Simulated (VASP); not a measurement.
VASP runs on NiGe (space group Pnma) share one base input (PBE GGA, plane waves, VASP's PBE PAW potentials (set 64)) and change the settings named in each case.

### KPOINTS
```
Automatic mesh
0
Gamma
4 5 3
0 0 0
```

INCAR:
```
! general
SYSTEM  = NiGe
PREC    = Accurate
ENCUT   = 300
LREAL   = .FALSE.
LASPH   = .TRUE.

! electronic loop
EDIFF   = 1E-6
NELM    = 100
ALGO    = Normal
LMAXMIX = 4

! smearing
ISMEAR  = 0
SIGMA   = 0.05

! functional
GGA     = PE

! ions
ISIF    = 2

! output
LWAVE   = .FALSE.
LCHARG  = .FALSE.
```

POSCAR:
```
NiGe
1.0
  5.3104630000   0.0000000000   0.0000000000
  0.0000000000   3.4384970000   0.0000000000
  0.0000000000   0.0000000000   5.7499550000
Ni Ge
4 4
Cartesian
  2.6846514650   0.8596242500   3.9716664171
  2.6258115350   2.5788727500   1.7782885828
  5.2810430350   2.5788727500   1.0966889172
  0.0294199650   0.8596242500   4.6532660829
  3.6624139126   0.8596242500   0.5001310859
  1.6480490874   2.5788727500   5.2498239141
  4.3032805874   2.5788727500   3.3751085859
  1.0071824126   0.8596242500   2.3748464141
```

POTCAR, in this order: Ni Ge_d (PBE.64 set). Program: vasp_std.

```csv
change,E(σ→0) (eV/atom),pressure (GPa),largest force (eV/Å),−TS (eV)
base run,-5.2947,5.86,0.108,-0.0052
GGA = PS,-5.9177,?,?,-0.0052
"GGA_COMPAT = .FALSE., LNONCOLLINEAR = .TRUE., LSORBIT = .TRUE., MAGMOM = 0.0 0.0 0.0 0.0 0.0 0.0 0.0 0.0 0.0 0.0 0.0 0.0 0.0 0.0 0.0 0.0 0.0 0.0 0.0 0.0 0.0 0.0 0.0 0.0, program vasp_ncl",-5.3026,5.93,0.108,-0.0051
KPOINTS 1×2×1 Γ-centred mesh,-5.2689,4.51,1.033,-0.0298
```

Problem. What belongs in the gaps?

Solution. 
- GGA = PS, pressure (GPa): -1.04
- GGA = PS, largest force (eV/Å): 0.069

Energies of different potentials or functionals have different zeros.  At 300 eV the pressure can carry a Pulay error.

Left out are runs that ran out of time, are held back, or changed the cell or the kind of run, fixed moments of cells without a moment, rows past the twelfth, gaps on odd meshes, pressures of charged cells and columns that move by less than the noise.

The structure comes from a computed database's NiGe entry (Pnma); how it stands against other phases isn't given here. The cell was not relaxed at this level, forces remain on its atoms, its lattice was scaled by up to 2.5 %.
